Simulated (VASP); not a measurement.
A convergence study with VASP on PbF2 (fluorite): one setting is varied, all else stays as given below, so the limit is that of these other settings. The cell's lengths are 1 % over those of the tabulated start and one atom is moved, so it is off equilibrium.

```xyz
3
Lattice="0.0000 2.9997 2.9997 2.9997 0.0000 2.9997 2.9997 2.9997 0.0000" Properties=species:S:1:pos:R:3 pbc="T T T"
Pb     0.0000     0.0000     0.0000
F      1.4998     1.4998     1.4998
F      4.5601     4.4996     4.4996
```

All values below come from PBE GGA, VASP's PBE PAW potentials (set 64) (plane waves; VASP 6.6.1). The tightest run used: 1000 eV cut-off, 7×7×7 Γ-centred mesh, Gaussian smearing of 0.050 eV, potentials Pb_d F.

The reference is ENCUT = 1000, which took about 2 core-minutes. Times come from single runs on busy shared machines, so they are rough: good to a factor of about 2.

**Question.** Of the settings ENCUT = 250; ENCUT = 300; ENCUT = 350; ENCUT = 400; ENCUT = 450; ENCUT = 500; ENCUT = 550; ENCUT = 600; ENCUT = 650; ENCUT = 700; ENCUT = 750; ENCUT = 800; ENCUT = 850; ENCUT = 1000, which is the lowest that keeps the difference from the reference in the stress, largest component (GPa) within 0.5 from there on, and what does it cost?

**Answer.** ENCUT = 500; its cost over the reference is about 1/4.
```
setting       difference in the stress, largest component (GPa)  cost over the reference
------------  -------------------------------------------------  -----------------------
ENCUT = 250                                              104.50                about 1/9
ENCUT = 300                                               48.26                about 1/8
ENCUT = 350                                               19.97                about 1/5
ENCUT = 400                                                7.00                about 1/5
ENCUT = 450                                                1.89                about 1/5
ENCUT = 500                                                0.39                about 1/4
ENCUT = 550                                                0.18                about 1/4
ENCUT = 600                                                0.27                about 1/3
ENCUT = 650                                                0.33                about 1/3
ENCUT = 700                                                0.30                about 1/2
ENCUT = 750                                                0.22     within a factor of 2
ENCUT = 800                                                0.12     within a factor of 2
ENCUT = 850                                                0.05     within a factor of 2
ENCUT = 1000                                               0.00                reference
```

Left out are rungs that failed or repeat a setting and relaxations that didn't move; long series are thinned to 24 rows.

The compound is PbF2 in the fluorite structure, the β form. The cell was not relaxed at this level, it is distorted from the ideal structure.
